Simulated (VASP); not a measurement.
Wanted: the native input for a VASP 6.6.1 run.

* Task: single point
* Functional: PBE
* Potentials or basis: VASP PAW PBE potentials, release 64 (Hf_pv, Ta_pv, N)
* Cutoff: 520 eV
* k mesh: 5 × 5 × 5
* Occupations: fermi-dirac, width 0.05 eV
* Spin: no spin polarisation
* Dipole correction: no
* Further INCAR settings: ALGO = Fast; EDIFF = 1e-06; NBANDS = 41

The structure of HfTaN2 lies in POSCAR:

```
HfTaN2
1.0
    4.4806982417      0.0000000000      0.0000000000
    0.0000000000      4.4806982417      0.0000000000
    0.0000000000      0.0000000000      4.4806982417
Hf Ta N
2 2 4
Direct
    0.0000000000      0.0000000000      0.0000000000
    0.0000000000      0.5000000000      0.5000000000
    0.5000000000      0.0000000000      0.5000000000
    0.5000000000      0.5000000000      0.0000000000
    0.5000000000      0.5000000000      0.5000000000
    0.0000000000      0.0000000000      0.5000000000
    0.0000000000      0.5000000000      0.0000000000
    0.5000000000      0.0000000000      0.0000000000
```

The cell was built by a generator and needn't be a form met in nature.

These files were run (other wordings do the same):

INCAR

```
PREC = Accurate
ENCUT = 520
EDIFF = 1E-6
ISMEAR = -1
SIGMA = 0.05
LREAL = F
LASPH = T
NELM = 100
ALGO = Fast
ISIF = 2
LWAVE = F
LCHARG = F
GGA = PE
NBANDS = 41
```

KPOINTS

```
regular mesh
0
Gamma
  5 5 5
```

Potentials or basis: VASP PAW PBE potentials, release 64 (Hf_pv, Ta_pv, N).

Run with:

```console
$ cat potpaw_PBE.64/Hf_pv/POTCAR potpaw_PBE.64/Ta_pv/POTCAR potpaw_PBE.64/N/POTCAR > POTCAR
$ mpirun -np 1 vasp_std > vasp.out
```

Results of the run:

- Pressure: -1.0 GPa
- Band gap on the k mesh: none (metal or under the smearing width)

Wall time 100 s on 1 thread of Intel(R) Xeon(R) Platinum 8488C (Sapphire Rapids), on a shared host, peak memory 0.23 GiB.
